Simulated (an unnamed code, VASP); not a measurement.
# ZnH2Se (ZnSe wire along [110], 8 atoms a period, H-terminated): VASP beside the unnamed code, part 2 of 2

Aim: how closely do two programs agree when they are given the same cell, functional and k mesh? Of the first pair: The structure shown is the start of the unnamed-code relaxation below; VASP solves that cell, so the two are compared at the walk's first step.

VASP 6.6.1 and the unnamed code.

So far: The structure; the unnamed code: relaxation, PBE.

## (3) VASP: single point, PBE, start cell, pair 1

Level of this step: PBE; plane waves and PAW (H, Zn, Se) (VASP).

The same cell, functional, mesh and smearing now go to VASP, with its own data sets.

Lines of VASP's logs that name or quote its potential files are left out.

Contents of INCAR:

```
SYSTEM = ZnH2Se
PREC = Accurate
ENCUT = 400
EDIFF = 1E-06
NELM = 120
ISMEAR = -1
SIGMA = 0.05
LREAL = .FALSE.
ALGO = Normal
GGA = PE
NBANDS = 56
LORBIT = 11
LWAVE = .FALSE.
LCHARG = .FALSE.
ISIF = 2
LASPH = .TRUE.
GGA_COMPAT = .FALSE.
EFERMI = MIDGAP
KPAR = 4
```

Contents of POSCAR:

```
ZnH2Se
1.0
   15.7880000000      0.0000000000      0.0000000000
    0.0000000000     13.4390000000      0.0000000000
    0.0000000000      0.0000000000      4.0587930000
H Zn Se
8 4 4
Direct
    0.3971370661      0.2529979165      0.0000000000
    0.2153534330      0.5959941216      0.5000000000
    0.2153534330      0.4040058784      0.5000000000
    0.6028553332      0.7457869633      0.5000000000
    0.6028553332      0.2542130367      0.5000000000
    0.3971370661      0.7470020835      0.0000000000
    0.7846389663      0.5947790014      0.0000000000
    0.7846389663      0.4052209986      0.0000000000
    0.4549159488      0.3489920381      0.0000000000
    0.2731323157      0.5000000000      0.5000000000
    0.6366995820      0.5000000000      0.5000000000
    0.4549159488      0.6510079619      0.0000000000
    0.5458077654      0.6510079619      0.5000000000
    0.5458077654      0.3489920381      0.5000000000
    0.3640241323      0.5000000000      0.0000000000
    0.7275913985      0.5000000000      0.0000000000
```

Contents of KPOINTS:

```
Automatic mesh
0
Gamma
1 1 20
0 0 0
```

Potentials, in the order of the species: H, Zn and Se (PBE family, release 64).

Command:

```bash
$ mpirun -np 4 vasp_std
```

Numbers of over 12 decimals in the logs are rounded to 6 here.

The log of the run:

```text
[banner, memory and clock lines left out]
running    4 mpi-ranks, on    1 nodes
 distrk:  each k-point on    1 cores,    4 groups
 distr:  one band on    1 cores,    1 groups

 POSCAR found type information on POSCAR H ZnSe
 POSCAR found :  3 types and      16 ions
 LDA part: xc-table for (Slater+PW92), standard interpolation
 POSCAR, INCAR and KPOINTS ok, starting setup
 FFT: planning ... GRIDC
 FFT: planning ... GRID_SOFT
 FFT: planning ... GRID
 WAVECAR not read
 entering main loop
       N       E                     dE             d eps       ncg     rms          rms(c)
DAV:   1     0.404475869173E+03    0.40448E+03   -0.25974E+04  1352   0.910E+02
DAV:   2     0.386556296999E+01   -0.40061E+03   -0.38889E+03  1512   0.226E+02
DAV:   3    -0.462680875536E+02   -0.50134E+02   -0.49767E+02  1496   0.828E+01
DAV:   4    -0.480902299595E+02   -0.18221E+01   -0.18173E+01  1488   0.148E+01
DAV:   5    -0.481292975009E+02   -0.39068E-01   -0.39062E-01  1464   0.210E+00    0.134E+01
DAV:   6    -0.433948500040E+02    0.47344E+01   -0.25845E+00  1768   0.437E+01    0.844E+00
DAV:   7    -0.437271083428E+02   -0.33226E+00   -0.84610E+00  1576   0.176E+01    0.140E+01
DAV:   8    -0.426963678383E+02    0.10307E+01   -0.27313E+00  1408   0.862E+00    0.138E+01
DAV:   9    -0.424298754433E+02    0.26649E+00   -0.11524E-01  1520   0.162E+00    0.118E+01
DAV:  10    -0.425484835502E+02   -0.11861E+00   -0.95271E-01  1608   0.685E+00    0.441E+00
DAV:  11    -0.424090646914E+02    0.13942E+00   -0.44066E-01  1424   0.460E+00    0.435E+00
DAV:  12    -0.421316118084E+02    0.27745E+00   -0.82849E-02  1680   0.223E+00    0.362E+00
DAV:  13    -0.420257026475E+02    0.10591E+00   -0.18158E-01  1560   0.293E+00    0.479E+00
DAV:  14    -0.420850327442E+02   -0.59330E-01   -0.14351E-01  1456   0.336E+00    0.323E+00
[...]
DAV:  24    -0.419595905185E+02   -0.22605E-03   -0.33943E-05  1488   0.313E-02    0.335E-02
DAV:  25    -0.419599203632E+02   -0.32984E-03   -0.62341E-05  1520   0.480E-02    0.192E-01
DAV:  26    -0.419598436909E+02    0.76672E-04   -0.21188E-05  1432   0.355E-02    0.713E-02
DAV:  27    -0.419598666107E+02   -0.22920E-04   -0.11851E-05  1144   0.144E-02    0.109E-02
DAV:  28    -0.419598932114E+02   -0.26601E-04   -0.59321E-06  1216   0.955E-03    0.296E-02
DAV:  29    -0.419598959086E+02   -0.26971E-05   -0.19368E-06  1176   0.707E-03    0.186E-02
DAV:  30    -0.419598978247E+02   -0.19161E-05   -0.13143E-06  1040   0.792E-03    0.118E-02
DAV:  31    -0.419598981610E+02   -0.33630E-06   -0.61420E-07  1008   0.417E-03
   1 F= -.41959898E+02 E0= -.41914493E+02  d E =-.908105E-01
```

OUTCAR, selected parts (step 3):

```text
ion  position               nearest neighbor table
   1  0.397  0.253  0.000-   9 1.58
   2  0.215  0.596  0.500-  10 1.58
   3  0.215  0.404  0.500-  10 1.58
   4  0.603  0.746  0.500-  13 1.56
   5  0.603  0.254  0.500-  14 1.56
   6  0.397  0.747  0.000-  12 1.58
   7  0.785  0.595  0.000-  16 1.56
   8  0.785  0.405  0.000-  16 1.56
   9  0.455  0.349  0.000-   1 1.58  15 2.49  14 2.49  14 2.49
  10  0.273  0.500  0.500-   2 1.58   3 1.58  15 2.49  15 2.49
  11  0.637  0.500  0.500-  13 2.49  14 2.49  16 2.49  16 2.49
  12  0.455  0.651  0.000-   6 1.58  15 2.49  13 2.49  13 2.49
  13  0.546  0.651  0.500-   4 1.56  11 2.49  12 2.49  12 2.49
  14  0.546  0.349  0.500-   5 1.56  11 2.49   9 2.49   9 2.49
  15  0.364  0.500  0.000-   9 2.49  12 2.49  10 2.49  10 2.49
  16  0.728  0.500  0.000-   7 1.56   8 1.56  11 2.49  11 2.49

  LATTYP: Found a simple orthorhombic cell.
 ALAT       =     4.0587930000
 B/A-ratio  =     3.3110828761
 C/A-ratio  =     3.8898263597

 Subroutine GETGRP returns: Found  4 space group operations
 (whereof  4 operations were pure point group operations)

The static configuration has the point symmetry C_2v.

 Found     11 irreducible k-points:

   k-points           NKPTS =     11   k-points in BZ     NKDIM =     11   number of bands    NBANDS=     56

   dimension x,y,z NGX =   108 NGY =   90 NGZ =   28
   dimension x,y,z NGXF=   216 NGYF=  180 NGZF=   56

   ENCUT  =  400.0 eV  29.40 Ry    5.42 a.u.  25.75 21.92  6.62*2*pi/ulx,y,z

   NELECT =      80.0000    total number of electrons

 k-points in reciprocal lattice and weights: Automatic mesh
   0.00000000  0.00000000  0.00000000       0.050
   0.00000000  0.00000000  0.05000000       0.100
   0.00000000  0.00000000  0.10000000       0.100
   0.00000000  0.00000000  0.15000000       0.100
   0.00000000  0.00000000  0.20000000       0.100
   0.00000000  0.00000000  0.25000000       0.100
   0.00000000  0.00000000  0.30000000       0.100
   0.00000000  0.00000000  0.35000000       0.100
   0.00000000  0.00000000  0.40000000       0.100
   0.00000000  0.00000000  0.45000000       0.100
   0.00000000  0.00000000  0.50000000       0.050

 average (electrostatic) potential at core
       1 -37.3683       2 -37.0493       3 -37.0493       4 -42.2178       5 -42.2178
       6 -37.3683       7 -43.2956       8 -43.2956       9 -41.9147      10 -40.7159
      11 -44.1518      12 -41.9147      13 -62.7871      14 -62.7871      15 -60.4472
      16 -64.5705

 E-fermi :  -2.7040

 k-point     1 :       0.0000    0.0000    0.0000
  band No.  band energies     occupation
    ...
     37      -3.8890      2.00000
     38      -3.8871      2.00000
     39      -3.6361      2.00000
     40      -2.7617      1.52045
     41      -2.7349      1.29903
     42      -2.1511      0.00003
     43      -1.9984      0.00000
     44      -1.5983      0.00000
     45      -1.0267      0.00000
     46      -0.4993      0.00000
    ...

 k-point     2 :       0.0000    0.0000    0.0500
  band No.  band energies     occupation
    ...
     37      -3.9675      2.00000
     38      -3.8709      2.00000
     39      -3.6237      2.00000
     40      -2.7580      1.49321
     41      -2.7219      1.17704
     42      -2.0684      0.00001
     43      -1.9888      0.00000
     44      -1.5919      0.00000
     45      -0.9969      0.00000
     46      -0.4204      0.00000
    ...

 k-point     3 :       0.0000    0.0000    0.1000
  band No.  band energies     occupation
    ...
     37      -4.1646      2.00000
     38      -3.8284      2.00000
     39      -3.6073      2.00000
     40      -2.7499      1.42955
     41      -2.6967      0.92742
     42      -1.9642      0.00000
     43      -1.8331      0.00000
     44      -1.5753      0.00000
     45      -0.9273      0.00000
     46      -0.2560      0.00000
    ...

  Total       -0.3928901     -3.7613626      6.7544250      0.0000000      0.0000000      0.0000000
  in kB       -0.7309551     -6.9978528     12.5663164      0.0000000      0.0000000      0.0000000
  external PRESSURE =       1.6125028 kB  Pullay stress =       0.0000000 kB

  energy-cutoff  :      400.00
  volume of cell :      861.17
      direct lattice vectors                 reciprocal lattice vectors
    15.788000000  0.000000000  0.000000000     0.063339245  0.000000000  0.000000000
     0.000000000 13.439000000  0.000000000     0.000000000  0.074410298  0.000000000
     0.000000000  0.000000000  4.058793000     0.000000000  0.000000000  0.246378665

 POSITION                                       TOTAL-FORCE (eV/Angst)
 -----------------------------------------------------------------------------------
      6.27000      3.40004      0.00000         0.403530     -0.038842      0.000000
      3.40000      8.00957      2.02940         0.044431      0.222401      0.000000
      3.40000      5.42943      2.02940         0.044431     -0.222401      0.000000
      9.51788     10.02263      2.02940        -0.480776     -0.980839      0.000000
      9.51788      3.41637      2.02940        -0.480776      0.980839      0.000000
      6.27000     10.03896      0.00000         0.403530      0.038842      0.000000
     12.38788      7.99323      0.00000         0.109709     -0.147921      0.000000
     12.38788      5.44577      0.00000         0.109709      0.147921      0.000000
      7.18221      4.69010      0.00000        -1.580396     -0.349667      0.000000
      4.31221      6.71950      2.02940        -0.570570      0.000000      0.000000
     10.05221      6.71950      2.02940        -0.764907      0.000000      0.000000
      7.18221      8.74890      0.00000        -1.580396      0.349667     -0.000000
      8.61721      8.74890      2.02940         1.139057      0.316971      0.000000
      8.61721      4.69010      2.02940         1.139057     -0.316971      0.000000
      5.74721      6.71950      0.00000         1.463972      0.000000      0.000000
     11.48721      6.71950      0.00000         0.600395      0.000000      0.000000
 -----------------------------------------------------------------------------------
    total drift:                               -0.001412     -0.000000      0.000034

  FREE ENERGIE OF THE ION-ELECTRON SYSTEM (eV)
  ---------------------------------------------------
  free  energy   TOTEN  =       -41.9598981610 eV

  energy  without entropy=      -41.8690876688  energy(sigma->0) =      -41.91449291

 total charge
# of ion       s       p       d       tot
------------------------------------------
    1        0.513   0.008   0.000   0.521
    2        0.505   0.008   0.000   0.513
    3        0.505   0.008   0.000   0.513
    4        0.489   0.018   0.000   0.507
    5        0.489   0.018   0.000   0.507
    6        0.513   0.008   0.000   0.521
    7        0.484   0.019   0.000   0.503
    8        0.484   0.019   0.000   0.503
    9        0.605   0.473   9.756  10.833
   10        0.622   0.522   9.737  10.881
   11        0.560   0.423   9.769  10.752
   12        0.605   0.473   9.756  10.833
   13        1.455   2.360   0.050   3.865
   14        1.455   2.360   0.050   3.865
   15        1.447   2.372   0.030   3.849
   16        1.478   2.355   0.063   3.896
--------------------------------------------------
tot         12.209  11.446  39.211  62.865

[... 3 further parts left out ...]
```

## (4) Side by side

Known differences besides the potentials themselves: the data sets hold 120 valence electrons in the unnamed code (on its PAW soft_1 files) and 80 in VASP; the cutoff is 420 eV in the unnamed code and 400 eV in VASP. Total energies have different zeros and are not compared.

Forces on 9 of the 16 atoms, those with the largest forces and the largest differences (eV/Å; atoms numbered as in POSCAR):

```
atom        unnamed x, y, z           VASP x, y, z
  H4  -0.500, -1.009, 0.000  -0.481, -0.981, 0.000
  H5   -0.500, 1.009, 0.000   -0.481, 0.981, 0.000
  H7   0.091, -0.178, 0.000   0.110, -0.148, 0.000
  H8    0.091, 0.178, 0.000    0.110, 0.148, 0.000
 Zn9  -1.571, -0.346, 0.000  -1.580, -0.350, 0.000
Zn12   -1.571, 0.346, 0.000   -1.580, 0.350, 0.000
Se13    1.145, 0.332, 0.000    1.139, 0.317, 0.000
Se14   1.145, -0.332, 0.000   1.139, -0.317, 0.000
Se15    1.455, 0.000, 0.000    1.464, 0.000, 0.000
```

The forces differ by 13 meV/Å r.m.s., which is 2.4 % of the r.m.s. force of 0.546 eV/Å (both taken over all components).

## (5) the unnamed code: relaxation, PBE

This run makes the geometry at which the two programs are then compared. The cell compared in this pair holds 906.51 Å³, against 861.17 Å³ for the pair before.

The structure compared here is the end of the unnamed-code relaxation.

This is the run of step 2 again, met here at its other cell.

## (6) VASP: single point, PBE, cell relaxed in part, pair 2

The same cell, functional, mesh and smearing now go to VASP, with its own data sets.

Edit INCAR of step 3 so:

```diff
@@ -2,3 +2,3 @@
 PREC = Accurate
-ENCUT = 400
+ENCUT = 500
 EDIFF = 1E-06
```

Contents of POSCAR:

```
ZnH2Se
1.0
   15.7880000000      0.0000000000      0.0000000000
    0.0000000000     13.4390000000      0.0000000000
    0.0000000000      0.0000000000      4.2724467128
H Zn Se
8 4 4
Direct
    0.4165707698      0.2320496855      0.0000000000
    0.2152756586      0.6137567577      0.5000000000
    0.2152756586      0.3862432423      0.5000000000
    0.6299332568      0.5856429678      0.5000000000
    0.6299332568      0.4143570322      0.5000000000
    0.4165707698      0.7679503145      0.0000000000
    0.8148414130      0.5783054158      0.0000000000
    0.8148414130      0.4216945842      0.0000000000
    0.4590450381      0.3350069358      0.0000000000
    0.2193550901      0.5000000000      0.5000000000
    0.4668593507      0.5000000000      0.5000000000
    0.4590450381      0.6649930642      0.0000000000
    0.5579916550      0.6574654438      0.5000000000
    0.5579916550      0.3425345562      0.5000000000
    0.3802686666      0.5000000000      0.0000000000
    0.7490659400      0.5000000000      0.0000000000
```

KPOINTS is that of step 3.

Command:

```bash
$ mpirun -np 4 vasp_std
```

The log of the run:

```text
[... set-up lines as in an earlier step ...]
 entering main loop
       N       E                     dE             d eps       ncg     rms          rms(c)
DAV:   1     0.436337304461E+03    0.43634E+03   -0.28424E+04  1280   0.107E+03
DAV:   2     0.113764489109E+02   -0.42496E+03   -0.41102E+03  1512   0.236E+02
DAV:   3    -0.463230179864E+02   -0.57699E+02   -0.57290E+02  1504   0.880E+01
DAV:   4    -0.484469614721E+02   -0.21239E+01   -0.21175E+01  1488   0.157E+01
[...]
DAV:  23    -0.450413457678E+02   -0.13433E-05   -0.12057E-07  1016   0.137E-03    0.285E-04
DAV:  24    -0.450413467731E+02   -0.10052E-05   -0.49590E-08   904   0.117E-03    0.181E-04
DAV:  25    -0.450413472982E+02   -0.52519E-06   -0.24714E-08  1024   0.733E-04
   1 F= -.45041347E+02 E0= -.45041347E+02  d E =-.371702E-11
```

Parts of OUTCAR (step 6):

```text
  Total        0.0519813      0.3697493      0.0229907      0.0000000      0.0000000      0.0000000
  in kB        0.0918727      0.6535024      0.0406342      0.0000000      0.0000000      0.0000000
  external PRESSURE =       0.2620031 kB  Pullay stress =       0.0000000 kB

 POSITION                                       TOTAL-FORCE (eV/Angst)
 -----------------------------------------------------------------------------------
      6.57682      3.11852      0.00000        -0.008315     -0.008647     -0.000000
      3.39877      8.24828      2.13622        -0.003023      0.042774     -0.000000
      3.39877      5.19072      2.13622        -0.003023     -0.042774     -0.000000
      9.94539      7.87046      2.13622         0.039303     -0.031342     -0.000000
      9.94539      5.56854      2.13622         0.039303      0.031342     -0.000000
      6.57682     10.32048      0.00000        -0.008315      0.008647     -0.000000
     12.86472      7.77185      0.00000         0.036494      0.034622     -0.000000
     12.86472      5.66715      0.00000         0.036494     -0.034622     -0.000000
      7.24740      4.50216      0.00000         0.005082     -0.014347     -0.000000
      3.46318      6.71950      2.13622         0.005583     -0.000000     -0.000000
      7.37078      6.71950      2.13622        -0.002611     -0.000000     -0.000000
      7.24740      8.93684      0.00000         0.005082      0.014347      0.000000
      8.80957      8.83568      2.13622        -0.017369      0.046786     -0.000000
      8.80957      4.60332      2.13622        -0.017369     -0.046786     -0.000000
      6.00368      6.71950      0.00000        -0.034274     -0.000000     -0.000000
     11.82625      6.71950      0.00000        -0.073041     -0.000000     -0.000000
 -----------------------------------------------------------------------------------
    total drift:                               -0.002178      0.000000      0.000015

  FREE ENERGIE OF THE ION-ELECTRON SYSTEM (eV)
  ---------------------------------------------------
  free  energy   TOTEN  =       -45.0413472982 eV

  energy  without entropy=      -45.0413472982  energy(sigma->0) =      -45.04134730

[... 1 part as in an earlier step ...]

[... 2 further parts left out ...]
[key lines of the parts left out:]
E-fermi :  -3.3092
```

## (7) Differences

What differs besides the data sets and the points named for the pairs above, as far as they apply: the data sets hold 120 valence electrons in the unnamed code (on its PAW soft_1 files) and 80 in VASP; the cutoff is 420 eV in the unnamed code and 500 eV in VASP; the unnamed code's pressure holds a Pulay correction, VASP's none. Total energies have different zeros and are not compared.

The two programs side by side:

```
              quantity  unnamed  VASP  difference
        pressure (GPa)    0.00   0.03       -0.03
gap on the k mesh (eV)   2.629  2.627      +0.002
```

Forces on 7 of the 16 atoms, those with the largest forces and the largest differences (eV/Å; atoms numbered as in POSCAR):

```
atom        unnamed x, y, z           VASP x, y, z
  H4   0.004, -0.001, 0.000   0.039, -0.031, 0.000
  H5    0.004, 0.001, 0.000    0.039, 0.031, 0.000
  H7  -0.002, -0.001, 0.000    0.036, 0.035, 0.000
  H8   -0.002, 0.001, 0.000   0.036, -0.035, 0.000
Se13   -0.001, 0.005, 0.000   -0.017, 0.047, 0.000
Se14  -0.001, -0.005, 0.000  -0.017, -0.047, 0.000
Se16    0.003, 0.000, 0.000   -0.073, 0.000, 0.000
```

The forces differ by 23 meV/Å r.m.s., where the r.m.s. force is 0.002 eV/Å in the unnamed code and 0.023 eV/Å in VASP: the atoms lie near their places of rest in the unnamed code, so a percentage would say little (all taken over all components). A gap on the mesh is an upper bound, since the band edges may lie between its points.

## (8) Further runs

Further runs change the set-up of one program: the unnamed code's method, potentials or start, or VASP's data sets, cutoff or form of LDA. The table gives the unnamed code less VASP for each quantity, since a change that brings one quantity closer may part another.

```
                                                              run  r.m.s. force difference (meV/Å)  pressure (GPa)  gap on the k mesh (eV)
                                                         as above                               23          -0.027                  0.0020
VASP with the data sets H, Zn_sv_GW and Se and a cutoff of 600 eV                               20            0.15                 -0.0036
```

## (9) Outcome

```yaml
r_m_s_force_difference_single_point_pbe_start_cell_pair_1: 2.4 % of the r.m.s. force
r_m_s_force_difference_single_point_pbe_cell_relaxed_in_part_pair_2: 23 meV/Å
```

What this shows: The r.m.s. force difference is 23 meV/Å (single point, PBE, cell relaxed in part, pair 2), beyond the 12 meV/Å picked in this series as the mark of a large difference. The data sets hold unlike numbers of valence electrons (120 in the unnamed code and 80 in VASP), so part of the differences may come from the potentials. Single point, PBE, cell relaxed in part, pair 2, VASP with the data sets H, Zn_sv_GW and Se and a cutoff of 600 eV: the difference in pressure goes from -0.027 to 0.15 GPa; the difference in gap on the k mesh goes from 0.0020 to -0.0036 eV. How closely two codes agree says nothing of how well the functional describes the real material.

[Lines on the potential files, build, host, timing and source positions are cut from VASP's logs without a mark.]

[Logs are printed without paths, hosts, clocks, repeated set-up lines and the standing remarks that a program may print on its own settings, such as how far it seeks lower states.]

[Hosts, paths, dates, database ids (printed as entryN), source tags and the programs' standing remarks are cut or masked in the printed files.]

[VASP runs that did not converge can be left out without a line of their own.]
